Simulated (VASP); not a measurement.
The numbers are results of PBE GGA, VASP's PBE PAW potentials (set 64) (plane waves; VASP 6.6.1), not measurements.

VASP input:

### INCAR
```
# general
SYSTEM   =  Sn(110) slab
PREC     =  Normal
ENCUT    =  400   # plane-wave cut-off (eV)
LREAL    =  F
LASPH    =  T   # aspherical one-centre terms

# electronic loop
EDIFF    =  1E-6   # SCF stop (eV)
NELM     =  100   # most electronic steps
NELMIN   =  4
ALGO     =  Normal   # blocked Davidson
LMAXMIX  =  4

# smearing
ISMEAR   =  1
SIGMA    =  0.1   # width (eV)

# functional
GGA      =  PE

# output
LWAVE    =  F
LCHARG   =  F
LORBIT   =  11
LVHAR    =  T

# other
LDIPOL   =  T
IDIPOL   =  3
DIPOL    =  0.5 0.5 0.5
```

File KPOINTS:
```
Automatic mesh
0
gamma
  4 6 1
0 0 0
```

POSCAR:
```
Sn(110) slab
6.6554730
  0.9999999559   0.0000000000   0.0000000000
  0.0000000000   0.7071067649   0.0000000000
  0.0000000000   0.0000000000   3.7258176811
Sn
8
Cart
  0.6248759361   0.3535533824   2.3933426822
  0.8751239977   0.0000000000   2.3933426822
  0.1255675093   0.7071067649   2.0424827505
  0.3744324687   0.3535533824   2.0424827505
  0.6255674872   0.3535533824   1.6833349307
  0.8744324466   0.0000000000   1.6833349307
  0.1248759582   0.7071067649   1.3324749989
  0.3751240197   0.3535533824   1.3324749989
```

POTCAR, in this order: Sn_d (PBE.64 set). Program: vasp_std. Read from the step before: WAVECAR.

Unless said otherwise, spin-orbit coupling is left out, though it shifts the bands of the heavy elements here.

Question: Estimate the energy per atom (σ→0), band gap (on the k-mesh).

Answer: 
energy per atom (σ→0): -3494 meV/atom
band gap (on the k-mesh): none (metal, semimetal or under 0.01 eV)

OSZICAR:
```
       N       E                     dE             d eps       ncg     rms          rms(c)
DAV:   1    -0.279516496109E+02   -0.27952E+02   -0.18238E-06  1147   0.190E-02    0.949E-04
DAV:   2    -0.279516494761E+02    0.13485E-06   -0.88473E-07  1008   0.214E-02    0.546E-04
DAV:   3    -0.279516495361E+02   -0.60047E-07   -0.80315E-07   873   0.751E-03    0.970E-04
DAV:   4    -0.279516495764E+02   -0.40223E-07   -0.40975E-07   837   0.521E-03
   1 F= -.27951650E+02 E0= -.27953941E+02  d E =0.687575E-02
```

The cell is a thin slab with vacuum, built from Sn (diamond, grey tin, stable below 13 °C): (110) face. The surface is unreconstructed (1×1), and symmetry keeps its outermost atoms level, so buckling, which could change the energy and the surface bands, is left out.
